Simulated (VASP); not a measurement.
Data:

```yaml
crystal:
  lattice:
    - [0.00000, 2.69160, 2.69160]
    - [2.69160, 0.00000, 2.69160]
    - [2.69160, 2.69160, 0.00000]
  atoms:
    - { symbol: Mg, position: [0.00000, 0.00000, 0.00000] }
    - { symbol: Se, position: [0.50000, 0.50000, 0.50000] }
```

The numbers are results of LDA (Ceperley-Alder, Perdew-Zunger), VASP's LDA PAW potentials (set 64) (plane waves; VASP), not measurements. Settings: 400 eV cut-off, 15×15×15 Γ-centred mesh, Gaussian smearing of 0.010 eV, potentials Mg Se.

### Question
Estimate the energy per atom (σ→0).

### Answer

```yaml
energy per atom (σ→0): -4.301 eV/atom
```

The absolute energy has meaning only against runs of the same code, potentials and settings.

The compound is MgSe in the rock salt structure. It was relaxed first.
